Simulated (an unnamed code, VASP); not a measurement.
# Cross-check of SiGeP2 (chalcopyrite type (invented)) between VASP and the unnamed code

Aim: how closely do two programs agree when they are given the same cell, functional and k mesh? The cell is generated by rule, not measured, and may not be a known phase. The cell is taken from a series of runs on this material, whose earlier steps may have relaxed, scaled, displaced or heated it; both programs get it as it stands.

Main program and level: unnamed code; plane waves, with VASP 6.6.1 beside it; PBE.

### 1. The structure

The structure is tetragonal, space group I-42d (No. 122). The conventional cell has a = 6.094 Å, b = 6.094 Å, c = 8.657 Å, α = 90.00°, β = 90.00°, γ = 90.00°. Nearest to Ge lie 4 P at 2.56 Å. Si has 4 P at 2.27 Å nearest. Nearest to P lie 2 Si at 2.27 Å and 2 Ge at 2.56 Å. Farther neighbours are not listed.

### 2. The unnamed code: relaxation of cell and atoms, PBE

The unnamed code runs on its default PAW (the set named soft_2) files.

The relaxed volume is the usual yardstick between codes: in a stiff, nearly cubic crystal its relative difference is about their pressure difference at one cell divided by the bulk modulus.

Contents of input.yaml:

```yaml
crystal:
  lattice:
    - [-3.0468057114, 3.0468057114, 4.3284702377]
    - [3.0468057114, -3.0468057114, 4.3284702377]
    - [3.0468057114, 3.0468057114, -4.3284702377]
  atoms:
    - { symbol: Ge, position: [0.0, 0.0, 0.0] }
    - { symbol: Ge, position: [0.75, 0.25, 0.5] }
    - { symbol: Si, position: [0.5, 0.5, 0.0] }
    - { symbol: Si, position: [0.25, 0.75, 0.5] }
    - { symbol: P, position: [0.375, 0.8375139921, -0.0374860079] }
    - { symbol: P, position: [0.875, 0.4124860079, 0.0374860079] }
    - { symbol: P, position: [0.1624860079, 0.125, 0.5374860079] }
    - { symbol: P, position: [0.5875139921, 0.625, 0.4625139921] }
kpoints:
  mp_grid: { grid: [8, 8, 8] }
hamiltonian:
  xc: pbe
scf:
  occupations: { method: gaussian, width: 0.1 }
output:
  forces: true
  stress: true
  eigenvalues: true
relax:
  adjacent_minimum: "off"
  f_tol: 0.005
  max_steps: 80
  cell: { stress_tol: 0.05 }
```

Started as:

```
dft run input.yaml --threads 4 --pin off --max-ram 9216MiB --backend cpu --events-out ev --progress --plain --runs-dir out
```

Numbers of over 12 decimals in the logs are rounded to 6 here.

What it wrote:

```text
Engine: dft, x86_64-unknown-linux-gnu
Pseudopotentials: kind: paw
Pseudopotential: Ge, paw, valence charge 14, recommended cutoff 420 eV (normal), Ge.paw
Pseudopotential: Si, paw, valence charge 4, recommended cutoff 420 eV (normal), Si.paw
Pseudopotential: P, paw, valence charge 5, recommended cutoff 420 eV (normal), P.paw
Functional definition: PBE
  parameter kappa = 0.804
  parameter beta = 0.066725
  exchange = pbe_x(kappa = kappa, mu = beta*pi^2/3)
  correlation = pbe_c(beta = beta)
Crystal: 8 atoms, lattice volume = 160.725 Å³
Basis set: ecut = 420 eV, 3127 PW (Γ), exchange–correlation on 90×90×90 points (8 copies of the dense FFT grid, shifted against one another)
Bands: 36, of which v1, the nominal top of the filled ones, is band 28 counted from 1 (27 counted from 0)
Symmetry: 8 space group operations
Space group: I-42d (ITA 122), of the structure as read, at distance tolerance 5.4e-5 Å
k-points: 59 of 512 (time reversal used)
Non-local potential: Ge, projectors of the file, l = 0: 2, l = 1: 2, l = 2: 3, l = 3: 1
Non-local potential: Si, projectors of the file, l = 0: 2, l = 1: 2, l = 2: 2
Non-local potential: P, projectors of the file, l = 0: 2, l = 1: 2, l = 2: 2
PAW form: soft (Blöchl's): semilocal exchange-correlation on the pseudo side does not see the compensation charge
PAW one-centre angular grid: Ge, 590 points (default); XC on 64 Gauss nodes
PAW one-centre angular grid: Si, 110 points (default); XC on 64 Gauss nodes
PAW one-centre angular grid: P, 110 points (default); XC on 64 Gauss nodes
Initial density: superposition of atomic densities (neutral atoms: chi_scale 0, normalization atom), corrected by the library's trained network
Initial wavefunctions: pseudopotential atomic-orbital guess
Functional: x = pbe(κ = 0.804, μ = 0.219515), c = pbe(β = 0.066725)
SCF iter   1: F=—  HF=-12883.513756 eV  |F-HF|=—  |Δ(HF+E_count)|=         —  Δρ=2.44e-3  dr2=1.33e-2  ethr=1.77e-3  ⟨swp⟩=8.6  Hψ=11239  notcnv=0  defer=1
preconditioner: auto → Kerker (q_TF=auto, 2.289 Å⁻¹)  [metal: Δε(μ)=0.005 eV  Ē_g=8.252 eV  σ=0.100 eV  W_gap=0.03  n_scr=26 (ndim 8)  ℏωp=17.6 eV  f_vac=0.000  D(μ)=2.70/eV (n_scr^D=14)]
SCF iter   2: F=—  HF=-12883.510793 eV  |F-HF|=—  |Δ(HF+E_count)|=   2.96e-3  Δρ=1.69e-3  dr2=8.12e-3  ethr=2.37e-5  ⟨swp⟩=3.2  Hψ=4595  notcnv=0  defer=5
SCF iter   3: F=—  HF=-12883.511078 eV  |F-HF|=—  |Δ(HF+E_count)|=   2.85e-4  Δρ=8.38e-4  dr2=9.55e-4  ethr=1.45e-5  ⟨swp⟩=2.0  Hψ=3668  notcnv=0  defer=5
SCF iter   4: F=—  HF=-12883.510042 eV  |F-HF|=—  |Δ(HF+E_count)|=   1.04e-3  Δρ=3.52e-4  dr2=2.47e-4  ethr=1.71e-6  ⟨swp⟩=2.0  Hψ=3615  notcnv=0  defer=5
SCF iter   5: F=—  HF=-12883.510001 eV  |F-HF|=—  |Δ(HF+E_count)|=   4.06e-5  Δρ=1.02e-4  dr2=2.20e-5  ethr=4.42e-7  ⟨swp⟩=2.0  Hψ=3669  notcnv=0  defer=5
SCF iter   6: F=—  HF=-12883.510048 eV  |F-HF|=—  |Δ(HF+E_count)|=   4.69e-5  Δρ=2.07e-5  dr2=9.60e-7  ethr=3.93e-8  ⟨swp⟩=2.0  Hψ=2831  notcnv=0  defer=5
SCF iter   7: F=—  HF=-12883.510049 eV  |F-HF|=—  |Δ(HF+E_count)|=   6.21e-7  Δρ=7.44e-6  dr2=1.67e-7  ethr=1.72e-9  ⟨swp⟩=3.0  Hψ=4675  notcnv=0  defer=5
SCF iter   8: F=-12883.510049 eV  HF=-12883.510049 eV  |F-HF|=2.69e-8  |Δ(HF+E_count)|=   1.48e-8  Δρ=2.97e-6  dr2=2.74e-8  ethr=1.79e-10  ⟨swp⟩=10.6  Hψ=9637  notcnv=0
SCF 1 converged in 8 iterations: F = -12883.510049 eV  dr2 = 2.74e-8
  greatest PAW one-centre occupation: 0.998 electrons in one spin orbital (limit 2), on the Ge atom at site 0 (counted from 0), in its partial waves of l = 2
relax step   1: F+E_penalty+E_count = -12883.51004888 eV  Δ(F+E_penalty+E_count) = +0.000e0 eV  max|allowed force component| = 3.605e-2 eV/Å  Δτ_max = 0.0000 Å  P = +0.126 GPa  Ω = 160.725 Å³  (8 SCF iters, dr2 threshold 1.00e-7 eV, accepted)
[...]
relax step   2: F+E_penalty+E_count = -12883.51073387 eV  Δ(F+E_penalty+E_count) = -6.850e-4 eV  max|allowed force component| = 2.711e-2 eV/Å  Δτ_max = 0.0033 Å  P = +0.056 GPa  Ω = 160.965 Å³  energy of the carried Pulay correction = -3.219e-5 eV  (5 SCF iters, dr2 threshold 8.37e-8 eV, accepted)
[...]
relax step   3: F+E_penalty+E_count = -12883.51118608 eV  Δ(F+E_penalty+E_count) = -4.522e-4 eV  max|allowed force component| = 4.296e-3 eV/Å  Δτ_max = 0.0064 Å  P = -0.003 GPa  Ω = 161.369 Å³  energy of the carried Pulay correction = -8.632e-5 eV  (6 SCF iters, dr2 threshold 4.59e-8 eV, accepted)
[...]
relax step   4: F+E_penalty+E_count = -12883.51127513 eV  Δ(F+E_penalty+E_count) = -8.905e-5 eV  max|allowed force component| = 4.302e-3 eV/Å  Δτ_max = 0.0000 Å  P = -0.002 GPa  Ω = 161.369 Å³  stress off target by 1.26e-2 GPa  SCF on the basis re-selected at this cell (its energy is not comparable with the rows above)  (6 SCF iters)
basis re-selected at this cell: Δ(F+E_penalty+E_count) = -8.905e-5 eV, ΔP = +0.001 GPa vs the last step (what re-selecting the basis moved, of the pressure what is left beyond the Pulay correction that the steps carried, after the strain that the cell walked since its last selection, with what the two solves' SCF thresholds leave and, on support functions, any second-order correction that the steps lacked; it is no m [...]
SCF converged after 6 iterations
Free energy (F): -12883.511275 eV
Harris-Foulkes:  -12883.511275 eV  (|F-HF|=7.28e-12)
Internal energy: -12883.497419 eV  (E = F + TS)
E sigma→0 (E₀):  -12883.504347 eV
Entropy (-TS):   -0.013856 eV (-1.732 meV/atom)
Fermi energy:    7.749271 eV
--- Per-component energies (eV) ---
  E_band       = -287.186613
  E_kinetic    = 580.770742
  E_local      = -5765.504708  (includes V_loc(G=0)·N_el)
  E_nonlocal   = 1015.069599
  E_hartree    = 2495.410909
  E_xc         = -506.433273
  E_vxc        = -464.018811  (∫ρ·V_xc dr)
  E_paw        = -7333.436220  (= ΣΔE_a)
  E_vpaw       = -644.325816  (= ΣTr[D̂ρ^β])
  E_aug_tail   = 0.000676  (compensation charges beyond the density's cutoff)
  E_ewald      = -3369.375144
  E_smearing   = -0.013856  (= −TS)
  E_closure    = 0.000000  (closes the sum)
  Σ components = -12883.511275   (vs F -12883.511275, Δ=0.00e0)
--- Forces (eV/Å), atoms counted from 1 ---
  atom   1  Ge     0.00000000    -0.00000000     0.00000000
  atom   2  Ge     0.00000000     0.00000000     0.00000000
  atom   3  Si     0.00000000     0.00000000     0.00000000
  atom   4  Si     0.00000000    -0.00000000     0.00000000
  atom   5  P     -0.00430232     0.00000000     0.00000000
  atom   6  P      0.00430232     0.00000000     0.00000000
  atom   7  P     -0.00000000     0.00430232     0.00000000
  atom   8  P      0.00000000    -0.00430232     0.00000000
  max |Σ_I F_I| component: 3.33e-16 eV/Å
--- Stress (GPa, compression-positive) ---
       -0.008929      -0.000000       0.000000
        0.000000      -0.008929      -0.000000
        0.000000      -0.000000       0.012590
  P = ⅓ Tr σ = -0.0018 GPa (-0.018 kbar)
--- Band table (eV; the first three rows and the last of 59) ---
  k-point 0: bands = [... 24 lower, 5.4241, 5.8640, 6.3087, 6.6950, 6.9137, 9.2347, 10.3251, 10.3251, ... 4 higher]
  k-point 1: bands = [... 24 lower, 5.2534, 6.1345, 6.6079, 7.0242, 7.2822, 9.3054, 10.3666, 10.4705, ... 4 higher]
  k-point 2: bands = [... 24 lower, 4.8008, 5.8788, 6.5405, 7.6905, 8.0545, 9.0150, 9.1265, 10.1083, ... 4 higher]
  k-point 58: bands = [... 24 lower, 4.9934, 4.9934, 6.1348, 6.1348, 8.5217, 8.5217, 8.5640, 8.5640, ... 4 higher]
--- Relaxed structure (3 steps of the walk, 3 accepted, 1 SCFs on fresh bases) ---
  F+E_penalty+E_count = -12883.51127513 eV   max|allowed force component| = 4.302e-3 eV/Å   (the final SCF, on the basis selected at the relaxed cell)
  cell:  # Å, volume = 161.3686 Å³
    - [-3.055132, 3.055132, 4.322143]
    - [3.055132, -3.055132, 4.322143]
    - [3.055132, 3.055132, -4.322143]
  atoms:
    - { symbol: Ge, position: [0, 0, 0] }
    - { symbol: Ge, position: [0.750000, 0.250000, 0.500000] }
    - { symbol: Si, position: [0.5, 0.5, 0] }
    - { symbol: Si, position: [0.250000, 0.750000, 0.500000] }
    - { symbol: P, position: [0.375000, 0.835925, -0.039075] }
    - { symbol: P, position: [0.875000, 0.414075, 0.039075] }
    - { symbol: P, position: [0.164075, 0.125000, 0.539075] }
    - { symbol: P, position: [0.585925, 0.625000, 0.460925] }
```

Elapsed: 16 s, on 4 threads of Intel Xeon 6975P-C (Granite Rapids), shared host; peak memory 0.73 GiB.

### 3. VASP: relaxation of cell and atoms, PBE

The same cell, functional, mesh and smearing now go to VASP, with its own data sets.

Lines of VASP's logs that name or quote its potential files are left out.

Contents of INCAR:

```
SYSTEM = SiGeP2
PREC = Accurate
ENCUT = 500
EDIFF = 1E-07
NELM = 120
ISMEAR = 0
SIGMA = 0.1
LREAL = .FALSE.
ALGO = Normal
GGA = PE
NBANDS = 36
LORBIT = 11
LWAVE = .FALSE.
LCHARG = .FALSE.
ISIF = 3
IBRION = 2
NSW = 80
EDIFFG = -0.005
LASPH = .TRUE.
GGA_COMPAT = .FALSE.
NELMIN = 4
KPAR = 2
```

Contents of POSCAR:

```
SiGeP2
1.0
   -3.0468060000      3.0468060000      4.3284700000
    3.0468060000     -3.0468060000      4.3284700000
    3.0468060000      3.0468060000     -4.3284700000
Ge Si P
2 2 4
Direct
    0.0000000000      0.0000000000      0.0000000000
    0.7500000000      0.2500000000      0.5000000000
    0.5000000000      0.5000000000      0.0000000000
    0.2500000000      0.7500000000      0.5000000000
    0.3750000000      0.8375140229      0.9625140229
    0.8750000000      0.4124859771      0.0374859771
    0.1624859771      0.1250000000      0.5374859771
    0.5875140229      0.6250000000      0.4625140229
```

Contents of KPOINTS:

```
Automatic mesh
0
Gamma
8 8 8
0 0 0
```

The projector-augmented-wave data sets are Ge_d, Si and P (PBE family, release 64).

Started as:

```
mpirun -np 2 vasp_std
```

What it wrote:

```text
[banner, memory and clock lines left out]
running    2 mpi-ranks, on    1 nodes
 distrk:  each k-point on    1 cores,    2 groups
 distr:  one band on    1 cores,    1 groups

 POSCAR found type information on POSCAR GeSiP
 POSCAR found :  3 types and       8 ions
 LDA part: xc-table for (Slater+PW92), standard interpolation
 POSCAR, INCAR and KPOINTS ok, starting setup
 FFT: planning ... GRIDC
 FFT: planning ... GRID_SOFT
 FFT: planning ... GRID
 WAVECAR not read
 entering main loop
       N       E                     dE             d eps       ncg     rms          rms(c)
DAV:   1     0.475206675088E+03    0.47521E+03   -0.24601E+04  5316   0.254E+03
DAV:   2     0.420326203396E+02   -0.43317E+03   -0.41756E+03  4336   0.725E+02
DAV:   3    -0.363834896882E+02   -0.78416E+02   -0.76659E+02  5084   0.167E+02
DAV:   4    -0.411325966898E+02   -0.47491E+01   -0.46899E+01  5356   0.459E+01
DAV:   5    -0.412732201214E+02   -0.14062E+00   -0.14020E+00  5536   0.827E+00    0.103E+01
DAV:   6    -0.406352209212E+02    0.63800E+00   -0.12515E+00  5728   0.549E+00    0.596E+00
DAV:   7    -0.405690054496E+02    0.66215E-01   -0.55446E-01  5472   0.253E+00    0.211E+00
DAV:   8    -0.405608912404E+02    0.81142E-02   -0.84514E-02  5524   0.189E+00    0.362E-01
DAV:   9    -0.405605088908E+02    0.38235E-03   -0.91193E-03  5612   0.747E-01    0.144E-01
DAV:  10    -0.405606595686E+02   -0.15068E-03   -0.97293E-04  4988   0.195E-01    0.516E-02
DAV:  11    -0.405606681824E+02   -0.86138E-05   -0.14030E-04  6428   0.105E-01    0.293E-02
DAV:  12    -0.405606671737E+02    0.10086E-05   -0.16809E-05  5304   0.332E-02    0.112E-02
DAV:  13    -0.405606672290E+02   -0.55246E-07   -0.31317E-06  5900   0.128E-02    0.294E-03
DAV:  14    -0.405606671484E+02    0.80568E-07   -0.71385E-07  5228   0.777E-03
   1 F= -.40560667E+02 E0= -.40554013E+02  d E =-.405607E+02
[...]
2 F= -.40561242E+02 E0= -.40554534E+02  d E =-.574926E-03
[...]
3 F= -.40562194E+02 E0= -.40555287E+02  d E =-.152710E-02
 curvature:  -2.27 expect dE=-0.661E-04 dE for cont linesearch -0.464E-04
 ZBRENT: extrapolating
 opt :   4.8732  next Energy=   -40.562244 (dE=-0.158E-02)
 bond charge predicted
       N       E                     dE             d eps       ncg     rms          rms(c)
DAV:   1    -0.405623296828E+02   -0.13539E-03   -0.14170E-02  4664   0.719E-01    0.100E-01
DAV:   2    -0.405623053768E+02    0.24306E-04   -0.11889E-03  5488   0.245E-01    0.504E-02
DAV:   3    -0.405622542640E+02    0.51113E-04   -0.72649E-05  6028   0.742E-02    0.206E-02
DAV:   4    -0.405622464624E+02    0.78016E-05   -0.15988E-05  6092   0.279E-02    0.762E-03
DAV:   5    -0.405622455834E+02    0.87895E-06   -0.26372E-06  5412   0.115E-02    0.362E-03
DAV:   6    -0.405622454279E+02    0.15558E-06   -0.33895E-07  3912   0.541E-03    0.128E-03
DAV:   7    -0.405622453570E+02    0.70859E-07   -0.52102E-08  2684   0.167E-03
   4 F= -.40562245E+02 E0= -.40555278E+02  d E =-.157821E-02
 curvature:  -2.46 expect dE=-0.418E-04 dE for cont linesearch -0.305E-07
 trial: gam= 0.02201 g(F)=  0.881E-06 g(S)=  0.162E-04 ort = 0.283E-05 (trialstep = 0.177E+01)
 search vector abs. value=  0.175E-04
 reached required accuracy - stopping structural energy minimisation
```

(Part 1 of 2 ends here.)

[Lines on the potential files, build, host, timing and source positions are cut from VASP's logs without a mark.]

[Logs are printed without paths, hosts, clocks, repeated set-up lines and the standing remarks that a program may print on its own settings, such as how far it seeks lower states.]

[Hosts, paths, dates, database ids (printed as entryN), source tags and the programs' standing remarks are cut or masked in the printed files.]

[VASP runs that did not converge can be left out without a line of their own.]
